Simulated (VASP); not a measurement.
Method: PBE GGA, VASP's PBE PAW potentials (set 64) (plane waves; VASP).

The input files of a VASP run:

File KPOINTS:
```
Automatic mesh
0
Gamma
1 1 1
0 0 0
```

INCAR:
```
SYSTEM  =  C31Si32
PREC  =  Normal; ENCUT  =  400; LREAL  =  Auto
LASPH  =  .TRUE.; ISYM  =  0; NELECT  =  254.0
EDIFF  =  1E-5; NELM  =  100; NELMIN  =  4
ALGO  =  Fast
ISMEAR  =  0; SIGMA  =  0.05
GGA  =  PE
ISPIN  =  2; MAGMOM  =  63*0.0317; NUPDOWN  =  2
IBRION  =  2; NSW  =  60; ISIF  =  2
EDIFFG  =  -0.03
LWAVE  =  .TRUE.; LCHARG  =  .FALSE.; LORBIT  =  10
```

POSCAR:
```
C31Si32
1
    8.7583314357     0.0000000000     0.0000000000
    0.0000000000     8.7583314357    -0.0000000000
   -0.0000000000    -0.0000000000     8.7583314357
Si C
32 31
Direct
  0.5000000000   0.0000000000   0.0000000000
  0.7500000000   0.2500000000   0.0000000000
  0.7500000000   0.0000000000   0.2500000000
  0.0000000000   0.0000000000   0.0000000000
  0.2500000000   0.2500000000   0.0000000000
  0.5000000000   0.5000000000   0.0000000000
  0.7500000000   0.7500000000   0.0000000000
  0.2500000000   0.0000000000   0.2500000000
  0.5023210000   0.2556390000   0.2515680000
  0.7444760000   0.4958670000   0.2516670000
  0.5000000000   0.0000000000   0.5000000000
  0.7556730000   0.2454140000   0.5034030000
  0.7500000000   0.0000000000   0.7500000000
  0.0000000000   0.5000000000   0.0000000000
  0.2500000000   0.7500000000   0.0000000000
  0.0000000000   0.2500000000   0.2500000000
  0.2500000000   0.5000000000   0.2500000000
  0.5000000000   0.7500000000   0.2500000000
  0.0000000000   0.0000000000   0.5000000000
  0.2500000000   0.2500000000   0.5000000000
  0.5040660000   0.4943880000   0.4956950000
  0.7500000000   0.7500000000   0.5000000000
  0.2500000000   0.0000000000   0.7500000000
  0.5000000000   0.2500000000   0.7500000000
  0.7500000000   0.5000000000   0.7500000000
  0.0000000000   0.7500000000   0.2500000000
  0.0000000000   0.5000000000   0.5000000000
  0.2500000000   0.7500000000   0.5000000000
  0.0000000000   0.2500000000   0.7500000000
  0.2500000000   0.5000000000   0.7500000000
  0.5000000000   0.7500000000   0.7500000000
  0.0000000000   0.7500000000   0.7500000000
  0.6205560000   0.1262700000   0.1226650000
  0.8799640000   0.3789240000   0.1284400000
  0.8802160000   0.1281620000   0.3760380000
  0.1250000000   0.1250000000   0.1250000000
  0.3781330000   0.3755590000   0.1210810000
  0.6274840000   0.6194480000   0.1251510000
  0.8750000000   0.8750000000   0.1250000000
  0.3789040000   0.1262100000   0.3744880000
  0.8693200000   0.6200950000   0.3757830000
  0.6277110000   0.1307020000   0.6195450000
  0.8701240000   0.3725020000   0.6202490000
  0.8750000000   0.1250000000   0.8750000000
  0.1250000000   0.6250000000   0.1250000000
  0.3750000000   0.8750000000   0.1250000000
  0.1250000000   0.3750000000   0.3750000000
  0.3745340000   0.6255020000   0.3758780000
  0.6250000000   0.8750000000   0.3750000000
  0.1250000000   0.1250000000   0.6250000000
  0.3695250000   0.3705440000   0.6220800000
  0.6226020000   0.6254570000   0.6205750000
  0.8750000000   0.8750000000   0.6250000000
  0.3750000000   0.1250000000   0.8750000000
  0.6250000000   0.3750000000   0.8750000000
  0.8750000000   0.6250000000   0.8750000000
  0.1250000000   0.8750000000   0.3750000000
  0.1250000000   0.6250000000   0.6250000000
  0.3750000000   0.8750000000   0.6250000000
  0.1250000000   0.3750000000   0.8750000000
  0.3750000000   0.6250000000   0.8750000000
  0.6250000000   0.8750000000   0.8750000000
  0.1250000000   0.8750000000   0.8750000000
```

POTCAR, in this order: Si C (PBE.64 set). Program: vasp_gam.

The run wrote:

### OSZICAR
```
...
RMM:   6    -0.447188497575E+03   -0.30293E-04   -0.33569E-04   665   0.419E-02    0.222E-02
RMM:   7    -0.447188502713E+03   -0.51386E-05   -0.70383E-05   574   0.193E-02
   4 F= -.44718850E+03 E0= -.44718524E+03  d E =-.169611E+00  mag=     2.0000
       N       E                     dE             d eps       ncg     rms          rms(c)
DAV:   1    -0.447195783432E+03   -0.72859E-02   -0.63707E-01   736   0.206E+00    0.231E-01
RMM:   2    -0.447196927338E+03   -0.11439E-02   -0.18821E-02   640   0.338E-01    0.114E-01
RMM:   3    -0.447196955163E+03   -0.27826E-04   -0.33011E-03   648   0.136E-01    0.637E-02
RMM:   4    -0.447196976900E+03   -0.21737E-04   -0.62540E-04   653   0.572E-02    0.284E-02
RMM:   5    -0.447196988342E+03   -0.11442E-04   -0.11790E-04   672   0.256E-02    0.140E-02
RMM:   6    -0.447196990953E+03   -0.26108E-05   -0.23518E-05   407   0.115E-02
   5 F= -.44719699E+03 E0= -.44719447E+03  d E =-.178099E+00  mag=     2.0000
       N       E                     dE             d eps       ncg     rms          rms(c)
DAV:   1    -0.447244489206E+03   -0.47501E-01   -0.71693E+00   656   0.698E+00    0.784E-01
RMM:   2    -0.447251549307E+03   -0.70601E-02   -0.17141E-01   640   0.102E+00    0.352E-01
RMM:   3    -0.447250955585E+03    0.59372E-03   -0.30142E-02   645   0.408E-01    0.178E-01
RMM:   4    -0.447251072859E+03   -0.11727E-03   -0.56023E-03   656   0.169E-01    0.800E-02
RMM:   5    -0.447251146700E+03   -0.73841E-04   -0.90379E-04   660   0.735E-02    0.379E-02
RMM:   6    -0.447251162687E+03   -0.15987E-04   -0.21578E-04   676   0.336E-02    0.199E-02
RMM:   7    -0.447251166085E+03   -0.33978E-05   -0.43254E-05   474   0.155E-02
   6 F= -.44725117E+03 E0= -.44724927E+03  d E =-.541751E-01  mag=     2.0000
       N       E                     dE             d eps       ncg     rms          rms(c)
DAV:   1    -0.447251312459E+03   -0.14977E-03   -0.20215E-02   736   0.371E-01    0.415E-02
RMM:   2    -0.447251327491E+03   -0.15033E-04   -0.46675E-04   640   0.531E-02    0.186E-02
RMM:   3    -0.447251324679E+03    0.28123E-05   -0.78285E-05   643   0.209E-02    0.959E-03
RMM:   4    -0.447251324432E+03    0.24734E-06   -0.12749E-05   386   0.841E-03
   7 F= -.44725132E+03 E0= -.44724940E+03  d E =-.543335E-01  mag=     2.0000
       N       E                     dE             d eps       ncg     rms          rms(c)
DAV:   1    -0.447262185420E+03   -0.10861E-01   -0.17103E+00   640   0.346E+00    0.387E-01
RMM:   2    -0.447265042348E+03   -0.28569E-02   -0.39449E-02   640   0.492E-01    0.179E-01
RMM:   3    -0.447264845956E+03    0.19639E-03   -0.72676E-03   643   0.199E-01    0.915E-02
RMM:   4    -0.447264808193E+03    0.37762E-04   -0.18484E-03   648   0.898E-02    0.372E-02
RMM:   5    -0.447264839831E+03   -0.31637E-04   -0.27503E-04   675   0.384E-02    0.228E-02
RMM:   6    -0.447264842796E+03   -0.29650E-05   -0.49132E-05   511   0.165E-02
   8 F= -.44726484E+03 E0= -.44726320E+03  d E =-.135184E-01  mag=     2.0000
       N       E                     dE             d eps       ncg     rms          rms(c)
DAV:   1    -0.447264917089E+03   -0.77259E-04   -0.12297E-02   752   0.292E-01    0.335E-02
RMM:   2    -0.447264941192E+03   -0.24102E-04   -0.30305E-04   640   0.431E-02    0.155E-02
RMM:   3    -0.447264941160E+03    0.31967E-07   -0.58897E-05   586   0.178E-02    0.817E-03
RMM:   4    -0.447264941112E+03    0.47854E-07   -0.13683E-05   388   0.787E-03
   9 F= -.44726494E+03 E0= -.44726335E+03  d E =-.136167E-01  mag=     2.0000
       N       E                     dE             d eps       ncg     rms          rms(c)
DAV:   1    -0.447267445628E+03   -0.25045E-02   -0.51961E-01   640   0.190E+00    0.223E-01
RMM:   2    -0.447268883328E+03   -0.14377E-02   -0.16220E-02   640   0.319E-01    0.109E-01
RMM:   3    -0.447268841534E+03    0.41794E-04   -0.24868E-03   643   0.122E-01    0.586E-02
RMM:   4    -0.447268812118E+03    0.29416E-04   -0.65397E-04   646   0.544E-02    0.235E-02
RMM:   5    -0.447268822497E+03   -0.10378E-04   -0.99788E-05   665   0.234E-02    0.142E-02
RMM:   6    -0.447268823635E+03   -0.11380E-05   -0.19432E-05   392   0.104E-02
  10 F= -.44726882E+03 E0= -.44726819E+03  d E =-.388252E-02  mag=     2.0000
       N       E                     dE             d eps       ncg     rms          rms(c)
DAV:   1    -0.447268852331E+03   -0.29834E-04   -0.37646E-03   760   0.163E-01    0.186E-02
RMM:   2    -0.447268860547E+03   -0.82168E-05   -0.11488E-04   640   0.268E-02    0.902E-03
RMM:   3    -0.447268859919E+03    0.62889E-06   -0.15536E-05   382   0.992E-03    0.507E-03
RMM:   4    -0.447268859465E+03    0.45362E-06   -0.33168E-06   369   0.407E-03
  11 F= -.44726886E+03 E0= -.44726817E+03  d E =-.391835E-02  mag=     2.0000
       N       E                     dE             d eps       ncg     rms          rms(c)
DAV:   1    -0.447269808280E+03   -0.94836E-03   -0.11436E-01   656   0.899E-01    0.961E-02
RMM:   2    -0.447269880432E+03   -0.72152E-04   -0.21718E-03   640   0.116E-01    0.425E-02
RMM:   3    -0.447269860844E+03    0.19588E-04   -0.42570E-04   644   0.470E-02    0.195E-02
RMM:   4    -0.447269863552E+03   -0.27079E-05   -0.85547E-05   645   0.204E-02
  12 F= -.44726986E+03 E0= -.44726911E+03  d E =-.100409E-02  mag=     2.0000
       N       E                     dE             d eps       ncg     rms          rms(c)
DAV:   1    -0.447269899073E+03   -0.38229E-04   -0.55676E-03   736   0.198E-01    0.228E-02
RMM:   2    -0.447269904399E+03   -0.53264E-05   -0.11686E-04   640   0.270E-02    0.109E-02
RMM:   3    -0.447269904109E+03    0.29014E-06   -0.23573E-05   402   0.110E-02    0.591E-03
RMM:   4    -0.447269904235E+03   -0.12539E-06   -0.40681E-06   375   0.462E-03
  13 F= -.44726990E+03 E0= -.44726914E+03  d E =-.104477E-02  mag=     2.0000
       N       E                     dE             d eps       ncg     rms          rms(c)
DAV:   1    -0.447270575109E+03   -0.67100E-03   -0.54738E-02   640   0.616E-01    0.624E-02
RMM:   2    -0.447270636057E+03   -0.60948E-04   -0.11454E-03   640   0.842E-02    0.296E-02
RMM:   3    -0.447270636518E+03   -0.46053E-06   -0.20473E-04   651   0.337E-02    0.167E-02
RMM:   4    -0.447270637597E+03   -0.10797E-05   -0.40509E-05   467   0.143E-02
  14 F= -.44727064E+03 E0= -.44726980E+03  d E =-.733363E-03  mag=     2.0000
       N       E                     dE             d eps       ncg     rms          rms(c)
DAV:   1    -0.447270770627E+03   -0.13411E-03   -0.35110E-02   656   0.493E-01    0.503E-02
RMM:   2    -0.447270811927E+03   -0.41300E-04   -0.74843E-04   640   0.680E-02    0.247E-02
RMM:   3    -0.447270813307E+03   -0.13799E-05   -0.13607E-04   651   0.273E-02    0.145E-02
RMM:   4    -0.447270814077E+03   -0.77007E-06   -0.26627E-05   414   0.116E-02
  15 F= -.44727081E+03 E0= -.44726991E+03  d E =-.909843E-03  mag=     2.0000
       N       E                     dE             d eps       ncg     rms          rms(c)
DAV:   1    -0.447271304148E+03   -0.49084E-03   -0.44623E-02   640   0.555E-01    0.530E-02
RMM:   2    -0.447271340877E+03   -0.36729E-04   -0.84894E-04   640   0.725E-02    0.257E-02
RMM:   3    -0.447271342261E+03   -0.13834E-05   -0.17176E-04   650   0.298E-02    0.150E-02
RMM:   4    -0.447271344347E+03   -0.20864E-05   -0.32668E-05   436   0.126E-02
  16 F= -.44727134E+03 E0= -.44727053E+03  d E =-.530270E-03  mag=     2.0000
       N       E                     dE             d eps       ncg     rms          rms(c)
DAV:   1    -0.447271530499E+03   -0.18824E-03   -0.48883E-02   640   0.581E-01    0.559E-02
RMM:   2    -0.447271571641E+03   -0.41141E-04   -0.93756E-04   640   0.761E-02    0.274E-02
RMM:   3    -0.447271573792E+03   -0.21516E-05   -0.19014E-04   650   0.314E-02    0.161E-02
RMM:   4    -0.447271576154E+03   -0.23616E-05   -0.36590E-05   450   0.133E-02
  17 F= -.44727158E+03 E0= -.44727085E+03  d E =-.762077E-03  mag=     2.0000
```

File OUTCAR:
```
------------------------ aborting loop because EDIFF is reached ----------------------------------------
  FORCE on cell =-STRESS in cart. coord.  units (eV):
  Direction    XX          YY          ZZ          XY          YZ          ZX
  --------------------------------------------------------------------------------------
  Total       15.0379003     15.1470791     13.4742973     -0.2338585     -0.2516849      0.2164332
  in kB       35.8619297     36.1222960     32.1330966     -0.5576987     -0.6002104      0.5161433
  external PRESSURE =      34.7057741 kB  Pullay stress =       0.0000000 kB
  volume of cell :      671.84
      direct lattice vectors                 reciprocal lattice vectors
     8.758331436  0.000000000  0.000000000     0.114176999  0.000000000  0.000000000
     0.000000000  8.758331436  0.000000000     0.000000000  0.114176999  0.000000000
     0.000000000  0.000000000  8.758331436     0.000000000  0.000000000  0.114176999
  FREE ENERGIE OF THE ION-ELECTRON SYSTEM (eV)
  ---------------------------------------------------
  free  energy   TOTEN  =      -447.2715761539 eV

  energy  without entropy=     -447.2701259262  energy(sigma->0) =     -447.27085104

 total charge

# of ion       s       p       d       tot
------------------------------------------
    1        0.696   0.959   0.000   1.655
    2        0.695   0.969   0.000   1.664
    3        0.695   0.968   0.000   1.663
    4        0.693   0.966   0.000   1.659
    5        0.696   0.959   0.000   1.655
    6        0.695   0.969   0.000   1.664
    7        0.696   0.959   0.000   1.655
    8        0.696   0.958   0.000   1.654
    9        0.730   0.909   0.000   1.639
   10        0.730   0.909   0.000   1.640
   11        0.695   0.968   0.000   1.663
   12        0.732   0.914   0.000   1.646
   13        0.696   0.959   0.000   1.655
   14        0.696   0.958   0.000   1.654
   15        0.693   0.965   0.000   1.659
   16        0.695   0.968   0.000   1.663
   17        0.695   0.968   0.000   1.663
   18        0.695   0.969   0.000   1.664
   19        0.696   0.958   0.000   1.654
   20        0.695   0.968   0.000   1.663
   21        0.730   0.910   0.000   1.641
   22        0.695   0.968   0.000   1.663
   23        0.693   0.966   0.000   1.659
   24        0.695   0.969   0.000   1.664
   25        0.695   0.969   0.000   1.664
   26        0.696   0.958   0.000   1.654
   27        0.695   0.968   0.000   1.663
   28        0.696   0.959   0.000   1.655
   29        0.696   0.958   0.000   1.654
   30        0.696   0.958   0.000   1.654
   31        0.696   0.958   0.000   1.654
   32        0.694   0.966   0.000   1.659
   33        0.846   1.697   0.000   2.543
   34        0.846   1.697   0.000   2.543
   35        0.851   1.682   0.000   2.534
   36        0.841   1.719   0.000   2.560
   37        0.846   1.698   0.000   2.545
   38        0.846   1.698   0.000   2.545
   39        0.841   1.720   0.000   2.561
   40        0.851   1.681   0.000   2.532
   41        0.851   1.681   0.000   2.532
   42        0.847   1.698   0.000   2.545
   43        0.846   1.698   0.000   2.545
   44        0.846   1.705   0.000   2.550
   45        0.841   1.720   0.000   2.561
   46        0.841   1.720   0.000   2.561
   47        0.840   1.724   0.000   2.564
   48        0.852   1.682   0.000   2.534
   49        0.840   1.724   0.000   2.565
   50        0.841   1.719   0.000   2.560
   51        0.846   1.698   0.000   2.544
   52        0.846   1.697   0.000   2.543
   53        0.841   1.720   0.000   2.561
   54        0.846   1.705   0.000   2.551
   55        0.841   1.726   0.000   2.567
   56        0.846   1.705   0.000   2.551
   57        0.848   1.692   0.000   2.540
   58        0.841   1.719   0.000   2.560
   59        0.841   1.720   0.000   2.561
   60        0.848   1.693   0.000   2.540
   61        0.846   1.705   0.000   2.551
   62        0.848   1.693   0.000   2.541
   63        0.840   1.716   0.000   2.557
--------------------------------------------------
tot         48.581  83.482   0.000 132.063

 magnetization (x)

# of ion       s       p       d       tot
------------------------------------------
    1        0.000   0.008   0.000   0.008
    2        0.000   0.007   0.000   0.007
    3        0.000   0.006   0.000   0.007
    4        0.000   0.007   0.000   0.008
    5        0.000   0.008   0.000   0.008
    6        0.000   0.007   0.000   0.007
    7        0.000   0.008   0.000   0.008
    8        0.000   0.007   0.000   0.007
    9        0.001   0.003   0.000   0.004
   10        0.001   0.003   0.000   0.004
   11        0.000   0.006   0.000   0.007
   12        0.001   0.003   0.000   0.004
   13        0.000   0.008   0.000   0.008
   14        0.000   0.008   0.000   0.008
   15        0.000   0.008   0.000   0.008
   16        0.000   0.006   0.000   0.007
   17        0.000   0.006   0.000   0.006
   18        0.000   0.006   0.000   0.006
...
```
(Selected blocks of OUTCAR.)

**CONTCAR**
```
C31Si32
   1.00000000000000
     8.7583314357000006    0.0000000000000000    0.0000000000000000
     0.0000000000000000    8.7583314357000006    0.0000000000000000
     0.0000000000000000    0.0000000000000000    8.7583314357000006
  Si              C
    32    31
Direct
     0.4986597571261190    0.9987825121528998    0.9994445691546991
     0.7493593037804287    0.2505167004581073    0.9986021697537234
     0.7491583869247372    0.9975321979370988    0.2491182736881418
     0.0010030320420723    0.9989119550242452    0.0001400798756095
     0.2489558544372285    0.2486481922605062    0.9994977161773784
     0.5006325208134732    0.4992967759469042    0.9983735703992124
     0.7513610674189154    0.7510706005131100    0.9993624770048312
     0.2486352850393686    0.9986066735619608    0.2469428789936376
     0.4929254576287144    0.2432686600823133    0.2420776434938131
     0.7568247647467607    0.5072026338020841    0.2418243694005829
     0.5009275659322785    0.9975648456772145    0.5003038888530287
     0.7593108904285615    0.2405152011024524    0.5095435671620343
     0.7516394192724352    0.9983054014203674    0.7503236194862328
     0.0012080983842746    0.5011729526835519    0.9994057438804049
     0.2491219706419601    0.7508676797950989    0.9998999593392952
     0.0022420613880355    0.2507417664321105    0.2491747937282976
     0.2476928876067258    0.4992081303340938    0.2490483020531195
     0.5006727633694485    0.7523311210175457    0.2489883962237522
     0.0019080862652768    0.9980362416052266    0.5027372305920851
     0.2480504372995609    0.2507876919857570    0.5002312295682267
     0.4924948384913200    0.5075601686132704    0.5071969229583505
     0.7492493946830362    0.7520044739669335    0.5002904159985717
     0.2493953845898521    0.9989541439082129    0.7494289651292589
     0.5007421366260379    0.2506948974806466    0.7510668641227471
     0.7492378058303595    0.4991613469505007    0.7511388691537932
     0.0014722039169697    0.7513884275917697    0.2468039030551452
     0.0022053570022167    0.4989724634410002    0.5001878646650787
     0.2484726046546989    0.7514812718780189    0.5023921879551291
     0.0015796886493447    0.2483036153025844    0.7503509753319473
     0.2489591577788534    0.5012106790268409    0.7498623853425774
     0.4986790050239129    0.7510472347045848    0.7500029147182354
     0.0009317072457080    0.7505752158813743    0.7494062647625662
     0.6264440531705014    0.1259094778945724    0.1255493516764030
     0.8739263646030412    0.3733875319050102    0.1255008152114947
     0.8746951635389112    0.1250824915779285    0.3730380083138986
     0.1248539105281195    0.1251295410361605    0.1246193328648260
     0.3759643948880287    0.3765796344497930    0.1253065768863973
     0.6233716659059956    0.6241628733652441    0.1251954180378578
     0.8747926585099755    0.8750132252215749    0.1245533547848219
     0.3760107722684768    0.1257023157469081    0.3764965355473041
     0.8742548309913734    0.6240815027779801    0.3763689549005026
     0.6236007440810779    0.1255170381357757    0.6245365497637555
     0.8743266553031527    0.3763288567259258    0.6245299948592146
     0.8751844440747422    0.1246552725339774    0.8751014863065393
     0.1250686427598904    0.6248067816085363    0.1244656441803555
     0.3750631440704913    0.8749422337357429    0.1245331620286091
     0.1250256389616045    0.3748903369523414    0.3747331542714674
     0.3754675183655732    0.6245535909298103    0.3728006939075982
     0.6249943549583270    0.8747726115510128    0.3747204571356049
     0.1255104583385583    0.1249632766897662    0.6248131479319949
     0.3763150602045657    0.3735109682610015    0.6239790355341046
     0.6265055878874152    0.6237267700687772    0.6240199649762869
     0.8749897805430531    0.8744711323402267    0.6248326728983531
     0.3750989953294014    0.1249270058143648    0.8745037577841533
     0.6250686919098741    0.3748001742005370    0.8748549281045930
     0.8750560238543060    0.6248476132140308    0.8745062679012896
     0.1250756453888767    0.8749074987350572    0.3745415990229755
     0.1248693821171382    0.6246485849801193    0.6246135477477933
     0.3752687861524027    0.8749968270276337    0.6246723016532436
     0.1251608595017663    0.3748866685679249    0.8746619972483564
     0.3749606476965179    0.6249685581723075    0.8748203136018299
     0.6250072977829509    0.8748835360077724    0.8747447037170030
     0.1249679312752062    0.8749071972337905    0.8745232591798556
```

At this cut-off the stress carries a Pulay error, which pulls relaxed volumes low. The cell is charged, with a uniform compensating background. The supercell is sampled at Γ alone, which is coarse: total energies, pressure and levels can be off, energies of defects by several tenths of an eV.

The cell is a supercell with a defect, built from SiC (zinc blende): vac_C, charge -2. NUPDOWN = 2 holds it in a triplet, which need not be the ground state. The site moments are tiny and spread over the cell instead of gathering on the silicon atoms around the vacancy, so the unpaired electrons are delocalised, and the energy and geometry aren't those of a vacancy with both extra electrons bound in its own levels.
